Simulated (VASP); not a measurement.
# TaN (rocksalt type) (Fm-3m) in VASP: further runs

Runs on TaN (rocksalt type). Level: PBE. Tasks: relaxation of cell and atoms.

Everything below comes from runs of VASP 6.6.1. Logs are shortened: lines on timing, memory, paths and dates and some standing lists are left out, and cuts for length are marked.

### Step 1. The cell of the first run

Symmetry: Fm-3m, No. 225, cubic system. The conventional cell has a = 3.972 Å, b = 3.972 Å, c = 3.972 Å, α = 90.00°, β = 90.00°, γ = 90.00°. Ta (site symmetry m-3m) has 6 N at 1.99 Å within 2.6 Å. Within 2.6 Å of N (site symmetry m-3m) lie 6 Ta at 1.99 Å.

### Step 2. Relaxation of cell and atoms, PBE, target pressure 210 GPa, at which the enthalpy is minimised

The input, INCAR:

```
SYSTEM = TaN
ALGO = Normal ; EDIFF = 1E-7
EDIFFG = -0.005 ; ENCUT = 600
GGA = PE ; IBRION = 2
ISIF = 3 ; ISMEAR = -1
LASPH = .TRUE. ; LCHARG = .FALSE.
LREAL = .FALSE. ; LWAVE = .FALSE.
NELM = 60 ; NSW = 60
PREC = Accurate ; PSTRESS = 2100.0
SIGMA = 0.08
```

The input, KPOINTS:

```
k-points
0
G
  17 17 17
  0 0 0
```

The input, POSCAR:

```
TaN
1.0
    0.0000000000      1.9860438156      1.9860438156
    1.9860438156      0.0000000000      1.9860438156
    1.9860438156      1.9860438156      0.0000000000
Ta N
1 1
Direct
    0.0000000000      0.0000000000      0.0000000000
    0.5000000000      0.5000000000      0.5000000000
```

Potentials or basis: VASP PAW PBE potentials, release 64 (Ta_pv, N).

The run is started by

```console
$ cat potpaw_PBE.64/Ta_pv/POTCAR potpaw_PBE.64/N/POTCAR > POTCAR
$ mpirun -np 1 vasp_std > vasp.out
```

OUTCAR:

```text
SYSTEM = TaN
   EDIFF = 1E-7
   EDIFFG = -0.005
   ENCUT = 600
   GGA = PE
   IBRION = 2
   ISIF = 3
   ISMEAR = -1
   LASPH = .TRUE.
   LREAL = .FALSE.
   NELM = 60
   NSW = 60
   PREC = Accurate
   PSTRESS = 2100.0

 ion  position               nearest neighbor table
   1  0.000  0.000  0.000-   2 1.99   2 1.99   2 1.99   2 1.99   2 1.99   2 1.99
   2  0.500  0.500  0.500-   1 1.99   1 1.99   1 1.99   1 1.99   1 1.99   1 1.99

  LATTYP: Found a face centered cubic cell.
 ALAT       =     3.9720876312

  Lattice vectors:

 A1 = (   0.0000000000,   1.9860438156,   1.9860438156)
 A2 = (   1.9860438156,   0.0000000000,   1.9860438156)
 A3 = (   1.9860438156,   1.9860438156,   0.0000000000)

Analysis of symmetry for initial positions (statically):
=====================================================================
 Subroutine PRICEL returns:
 Original cell was already a primitive cell.

 Routine SETGRP: Setting up the symmetry group for a
 face centered cubic supercell.

 Subroutine GETGRP returns: Found 48 space group operations
 (whereof 48 operations were pure point group operations)
 out of a pool of 48 trial point group operations.

The static configuration has the point symmetry O_h .

Analysis of symmetry for dynamics (positions and initial velocities):
=====================================================================
 Subroutine PRICEL returns:
 Original cell was already a primitive cell.

 Routine SETGRP: Setting up the symmetry group for a
 face centered cubic supercell.

 Subroutine GETGRP returns: Found 48 space group operations
 (whereof 48 operations were pure point group operations)
 out of a pool of 48 trial point group operations.

The dynamic configuration has the point symmetry O_h .

 Subroutine INISYM returns: Found 48 space group operations
 (whereof 48 operations are pure point group operations),
 and found     1 'primitive' translations

----------------------------------------------------------------------------------------

                                     Primitive cell

  volume of cell :      15.6674

  direct lattice vectors                    reciprocal lattice vectors
     0.000000000  1.986043816  1.986043816    -0.251756782  0.251756782  0.251756782
     1.986043816  0.000000000  1.986043816     0.251756782 -0.251756782  0.251756782
     1.986043816  1.986043816  0.000000000     0.251756782  0.251756782 -0.251756782

  length of vectors
     2.808690099  2.808690099  2.808690099     0.436055538  0.436055538  0.436055538

  position of ions in fractional coordinates (direct lattice)
     0.000000000  0.000000000  0.000000000
     0.500000000  0.500000000  0.500000000

  ion indices of the primitive-cell ions
   primitive index   ion index
                 1           1
                 2           2

----------------------------------------------------------------------------------------

 KPOINTS: k-points

Automatic generation of k-mesh.
 Grid dimensions read from file:
 generate k-points for:   17   17   17

 Generating k-lattice:

  Cartesian coordinates                     Fractional coordinates (reciprocal lattice)
    -0.014809222  0.014809222  0.014809222     0.058823529  0.000000000  0.000000000
     0.014809222 -0.014809222  0.014809222     0.000000000  0.058823529  0.000000000
     0.014809222  0.014809222 -0.014809222     0.000000000  0.000000000  0.058823529

  Length of vectors
     0.025650326  0.025650326  0.025650326

  Shift w.r.t. Gamma in fractional coordinates (k-lattice)
     0.000000000  0.000000000  0.000000000

 Subroutine IBZKPT returns following result:
 ===========================================

 Found    165 irreducible k-points:

 Following reciprocal coordinates:
            Coordinates               Weight
  0.000000  0.000000  0.000000      1.000000
  0.058824  0.000000  0.000000      8.000000
  0.117647  0.000000  0.000000      8.000000
  0.176471  0.000000  0.000000      8.000000
  0.235294  0.000000  0.000000      8.000000
  0.294118  0.000000  0.000000      8.000000
[... 16 lines left out ...]
 -0.176471  0.058824  0.000000     24.000000
 -0.117647  0.058824  0.000000     24.000000
 [... further k-points ...]
   k-points           NKPTS =    165   k-points in BZ     NKDIM =    165   number of bands    NBANDS=     12
   number of dos      NEDOS =    301   number of ions     NIONS =      2
   total plane-waves  NPLWV =  13824
   dimension x,y,z NGX =    24 NGY =   24 NGZ =   24
   dimension x,y,z NGXF=    48 NGYF=   48 NGZF=   48
   ions per type =               1   1
   NGX,Y,Z   is equivalent  to a cutoff of  14.21, 14.21, 14.21 a.u.
   NGXF,Y,Z  is equivalent  to a cutoff of  28.41, 28.41, 28.41 a.u.
 SYSTEM =  TaN
   PREC   = accura    normal or accurate (medium, high low for compatibility)
   ISTART =      0    job   : 0-new  1-cont  2-samecut
   ICHARG =      2    charge: 1-file 2-atom 10-const
   ISPIN  =      1    spin polarized calculation?
   LNONCOLLINEAR =      F non collinear calculations
   LSORBIT =      F    spin-orbit coupling
   LASPH  =      T    aspherical Exc in radial PAW
   ENCUT  =  600.0 eV  44.10 Ry    6.64 a.u.   5.61  5.61  5.61*2*pi/ulx,y,z
   NELM   =     60;   NELMIN=  2; NELMDL= -5     # of ELM steps
   EDIFF  = 0.1E-06   stopping-criterion for ELM
   LREAL  =      F    real-space projection
   EDIFFG = -.5E-02   stopping-criterion for IOM
   NSW    =     60    number of steps for IOM
   IBRION =      2    ionic relax: 0-MD 1-quasi-New 2-CG
   NFREE  =      1    steps in history (QN), initial steepest desc. (CG)
   ISIF   =      3    stress and relaxation
   ISYM   =      2    0-nonsym 1-usesym 2-fastsym
   POTIM  = 0.5000    time-step for ionic-motion
   TEBEG  =    0.0;   TEEND  =   0.0 temperature during run
   PSTRESS= 2100.0 pullay stress
   NELECT =      16.0000    total number of electrons
   NUPDOWN=      -1.0000    fix difference up-down
   EMIN   =  10.00;   EMAX   =-10.00  energy-range for DOS
   EFERMI =   0.00;   METHOD = LEGACY
   ISMEAR =    -1;   SIGMA  =   0.08  broadening in eV -4-tet -1-fermi 0-gaus
   EFERMI_NEDOS =   21; number of points for ismear=-14 and -15
   IALGO  =     38    algorithm
   IMIX   =      4    mixing-type and parameters
     AMIX     =   0.40;   BMIX     =  1.00
     AMIX_MAG =   1.60;   BMIX_MAG =  1.00
  volume/ion in A,a.u.               =       7.83        52.86
  Fermi-wavevector in a.u.,A,eV,Ry     =   1.648603  3.115407 36.979149  2.717891
  Thomas-Fermi vector in A             =   2.737864
   LORBIT       =      0    0 simple, 1 ext, 2 COOP (PROOUT), +10 PAW based schemes
   GGA     = PE    functional components
   LHFCALC =     F    Hartree Fock is set to
   AEXX    =    0.0000 exact exchange contribution
   IVDW    =     0    specifies the selected vdW correction
   LEPSILON=     F    determine dielectric tensor
   LRPA    =     F    only Hartree local field effects (RPA)
 conjugate gradient relaxation of ions
 non-spin polarized calculation
  energy-cutoff  :      600.00
  volume of cell :       15.67
 maximum number of plane-waves:       534
   NGX = 11   NGY = 11   NGZ = 11

--------------------------------------- Ionic step        1  -------------------------------------------

 number of electron      15.9999999 magnetization

 Free energy of the ion-electron system (eV)
  ---------------------------------------------------
  ext. energy  EPLUGINS =         0.00000000
  ---------------------------------------------------
  free energy    TOTEN  =       -18.84884389 eV

  energy without entropy =      -18.83868255  energy(sigma->0) =      -18.84376322

------------------------ aborting loop because EDIFF is reached ----------------------------------------

  FORCE on cell =-STRESS in cart. coord.  units (eV):
  Direction    XX          YY          ZZ          XY          YZ          ZX
  --------------------------------------------------------------------------------------
  -------------------------------------------------------------------------------------
  Total       21.0386990     21.0386990     21.0386990      0.0000000     -0.0000000      0.0000000
  in kB     2151.4585849   2151.4585849   2151.4585849      0.0000000     -0.0000000      0.0000000
  external PRESSURE =      51.4585849 kB  Pullay stress =    2100.0000000 kB

 VOLUME and BASIS-vectors are now :
 -----------------------------------------------------------------------------
  energy-cutoff  :      600.00
  volume of cell :       15.67
      direct lattice vectors                 reciprocal lattice vectors
     0.000000000  1.986043816  1.986043816    -0.251756782  0.251756782  0.251756782
     1.986043816  0.000000000  1.986043816     0.251756782 -0.251756782  0.251756782
     1.986043816  1.986043816  0.000000000     0.251756782  0.251756782 -0.251756782
[... 46 lines left out ...]
  FREE ENERGIE OF THE ION-ELECTRON SYSTEM (eV)
  ---------------------------------------------------
  free  energy   TOTEN  =       -19.5524897222 eV

  energy  without entropy=      -19.5418923772  energy(sigma->0) =      -19.54719105

  enthalpy is  TOTEN    =         1.7398946068 eV   P V=       21.2923843290

--------------------------------------- Ionic step        3  -------------------------------------------

 number of electron      16.0000000 magnetization

 Free energy of the ion-electron system (eV)
  ---------------------------------------------------
  ext. energy  EPLUGINS =         0.00000000
  ---------------------------------------------------
  free energy    TOTEN  =       -18.94506571 eV

  energy without entropy =      -18.93485128  energy(sigma->0) =      -18.93995849

 E-fermi :  13.2161     XC(G=0): -15.1820

 val. band max:       13.1921675020   @ k =  -0.2941   0.2353   0.0588
 cond. band min:      13.2946501892   @ k =  -0.2941   0.0588   0.0000
 fundamental gap:      0.1024826872
 Fermi energy:        13.2161210870

 k-point     1 :       0.0000    0.0000    0.0000
  band No.  band energies     occupation
      1     -21.8985      2.00000
      2     -21.8985      2.00000
      3     -21.8985      2.00000
      4      -8.0724      2.00000
      5       8.6008      2.00000
      6       8.6008      2.00000
      7       8.6008      2.00000
      8      10.1358      2.00000
      9      10.1358      2.00000
     10      10.1358      2.00000
     11      13.3889      0.20685
     12      13.3889      0.20685

 k-point     2 :       0.0588    0.0000    0.0000
  band No.  band energies     occupation
      1     -22.0008      2.00000
      2     -21.9054      2.00000
      3     -21.9054      2.00000
      4      -7.9106      2.00000
      5       7.9855      2.00000
      6       8.1163      2.00000
      7       8.1163      2.00000
      8      10.3535      2.00000
      9      10.3535      2.00000
     10      10.5023      2.00000
     11      13.9291      0.00027
     12      13.9291      0.00027
[... 316 lines left out ...]
 k-point    24 :      -0.1176    0.0588    0.0000
  band No.  band energies     occupation
      1     -22.4463      2.00000
      2     -22.0084      2.00000
      3     -21.9081      2.00000
      4      -7.1278      2.00000
      5       6.0280      2.00000
      6       6.3851      2.00000
      7       7.0862      2.00000
      8      10.7317      2.00000
      9      11.1464      2.00000
     10      11.9011      2.00000
     11      15.0152      0.00000
     12      16.7067      0.00000

 [... further k-points ...]

------------------------ aborting loop because EDIFF is reached ----------------------------------------

  FORCE on cell =-STRESS in cart. coord.  units (eV):
  Direction    XX          YY          ZZ          XY          YZ          ZX
  --------------------------------------------------------------------------------------
  -------------------------------------------------------------------------------------
  Total       20.6234064     20.6234064     20.6234064     -0.0000000     -0.0000000      0.0000000
  in kB     2099.2693781   2099.2693781   2099.2693781     -0.0000000     -0.0000000      0.0000000
  external PRESSURE =      -0.7306219 kB  Pullay stress =    2100.0000000 kB

 VOLUME and BASIS-vectors are now :
 -----------------------------------------------------------------------------
  energy-cutoff  :      600.00
  volume of cell :       15.74
      direct lattice vectors                 reciprocal lattice vectors
     0.000000000  1.989104524  1.989104524    -0.251369395  0.251369395  0.251369395
     1.989104524 -0.000000000  1.989104524     0.251369395 -0.251369395  0.251369395
     1.989104524  1.989104524  0.000000000     0.251369395  0.251369395 -0.251369395

 POSITION                                       TOTAL-FORCE (eV/Angst)
 -----------------------------------------------------------------------------------
      0.00000     -0.00000      0.00000        -0.000000     -0.000000      0.000000
      1.98910      1.98910      1.98910         0.000000      0.000000     -0.000000
 -----------------------------------------------------------------------------------
    total drift:                                0.000000     -0.000000     -0.000000

  FREE ENERGIE OF THE ION-ELECTRON SYSTEM (eV)
  ---------------------------------------------------
  free  energy   TOTEN  =       -18.9450657085 eV

  energy  without entropy=      -18.9348512780  energy(sigma->0) =      -18.93995849

  enthalpy is  TOTEN    =         1.6855183699 eV   P V=       20.6305840785

 reached required accuracy - stopping structural energy minimisation
```

Run time: 48 s. Hardware: 1 thread of Intel Xeon 8259CL, shared host; peak memory 0.18 GiB.

What came out:

* Free energy: -18.9451 eV
* Relaxed volume: 7.87 Å³/atom
* Relaxed cell: a = 2.813 Å, b = 2.813 Å, c = 2.813 Å, α = 60.00°, β = 60.00°, γ = 60.00°
* Space group after relaxing (to 0.1 Å): Fm-3m (No. 225)
* Energy change on relaxing (the run minimises the enthalpy): -48.1 meV/atom
* Ionic steps: 3
* Pressure after relaxing: 209.9 GPa
* Band gap on the k mesh: zero (bands 8 and 9 overlap by 6.00 eV)

Step by step:
```
step  energy change (eV)  largest force (eV/Å)  pressure (GPa)  volume (Å³)
   1              0.0000                0.0000          215.15        15.67
   2             -0.7036                0.0000          176.39        16.24
   3             -0.0962                0.0000          209.93        15.74
```

Final structure:
```
CELL_PARAMETERS angstrom
0.00000 1.98910 1.98910
1.98910 0.00000 1.98910
1.98910 1.98910 0.00000
ATOMIC_POSITIONS crystal
Ta 0.00000 0.00000 0.00000
N 0.50000 0.50000 0.50000
```

Caveat: the cell is relaxed towards a set pressure, so the run minimises the enthalpy, not the energy; the highest band is partly filled, so the run has too few bands; spin-orbit coupling is left out, which moves the levels of the heavy elements.

### Step 3. Relaxation of cell and atoms, PBE, target pressure 210 GPa, at which the enthalpy is minimised

The input, INCAR:

```
PREC = Accurate
ENCUT = 600
EDIFF = 1E-6
ISMEAR = -1
SIGMA = 0.08
LREAL = False
LASPH = True
NELM = 100
ALGO = Normal
ISIF = 3
LWAVE = False
LCHARG = False
GGA = PE
IBRION = 2
NSW = 32
EDIFFG = -0.005
PSTRESS = 2100.0
```

The input, KPOINTS:

```
regular mesh
0
Gamma
  17 17 17
```

The input, POSCAR:

```
TaN
1.0
    0.0000000000      1.9864062801      1.9864062801
    1.9864062801      0.0000000000      1.9864062801
    1.9864062801      1.9864062801      0.0000000000
Ta N
1 1
Direct
    0.0000000000      0.0000000000      0.0000000000
    0.5000000000      0.5000000000      0.5000000000
```

Potentials or basis: VASP PAW PBE potentials, release 64 (Ta_pv, N).

The run is started by

```console
$ cat potpaw_PBE.64/Ta_pv/POTCAR potpaw_PBE.64/N/POTCAR > POTCAR
$ mpirun -np 1 vasp_std > vasp.out
```

Wall time 32 s (1 thread of Intel Xeon 8259CL, shared host); peak memory 0.18 GiB.

The run converged. Its results:

| Item | Value |
| --- | --- |
| Free energy | -18.9445 eV |
| Relaxed volume | 7.87 Å³/atom |
| Relaxed cell | a = 2.813 Å, b = 2.813 Å, c = 2.813 Å, α = 60.00°, β = 60.00°, γ = 60.00° |
| Space group after relaxing (to 0.1 Å) | Fm-3m (No. 225) |
| Energy change on relaxing (the run minimises the enthalpy) | -42.1 meV/atom |
| Ionic steps | 3 |
| Pressure after relaxing | 210.0 GPa |
| Band gap on the k mesh | zero (bands 8 and 9 overlap by 6.00 eV) |

Step by step:
```
step  energy change (eV)  largest force (eV/Å)  pressure (GPa)  volume (Å³)
   1              0.0000                0.0000          214.50        15.68
   2             -0.6211                0.0000          180.37        16.18
   3             -0.0842                0.0000          209.96        15.74
```

Final structure:
```
CELL_PARAMETERS angstrom
0.00000 1.98909 1.98909
1.98909 0.00000 1.98909
1.98909 1.98909 0.00000
ATOMIC_POSITIONS crystal
Ta 0.00000 0.00000 0.00000
N 0.50000 0.50000 0.50000
```

Levels at points of the mesh, in eV from the Fermi level:
```
           k point  band 4  band 5  band 6  band 7  band 8  band 9  band 10  band 11  band 12
(0.00, 0.00, 0.00)  -21.29   -4.62   -4.62   -4.62   -3.08   -3.08    -3.08     0.17     0.17
```

Caveat: the cell is relaxed towards a set pressure, so the run minimises the enthalpy, not the energy; the highest band is partly filled, so the run has too few bands; spin-orbit coupling is left out, which moves the levels of the heavy elements.

The gap in the log of VASP goes by the Fermi energy; the results here count the filled bands.